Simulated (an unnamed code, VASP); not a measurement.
**Two plane-wave programs on ZnP**

```
Zn P
1.0
     3.13159    0.00000    0.00000
     0.00000    3.13159    0.00000
     0.00000    0.00000    3.13159
Zn P
1 1
Direct
  0.50000 0.50000 0.50000
  0.00000 0.00000 0.00000
```

The cell was built by a generator and needn't be a form met in nature.

Alike in both runs: functional r2SCAN; k mesh 11 × 11 × 11; no spin polarisation.

The unnamed code relaxed the structure, and its values are those at the end. VASP's run is a single point on that final structure, the one shown.

|  | VASP | unnamed code |
| --- | --- | --- |
| version | VASP 6.6.1 | unnamed code |
| potentials or method | VASP PAW PBE potentials, release 64 (Zn, P) | PAW plane waves |
| plane-wave cutoff (eV) | 520 | 500 |
| occupations | fermi-dirac, width 0.1 eV | fermi-dirac |
| valence electrons in the cell | 17 | 17 |

VASP gave:

- pressure (GPa): 0.1

Problem. What did the unnamed code give for the same quantities?

Solution. Pressure (GPa): 0.0.

Caveats: the PAW data sets were made with another functional, which shifts forces and pressure a little (VASP).
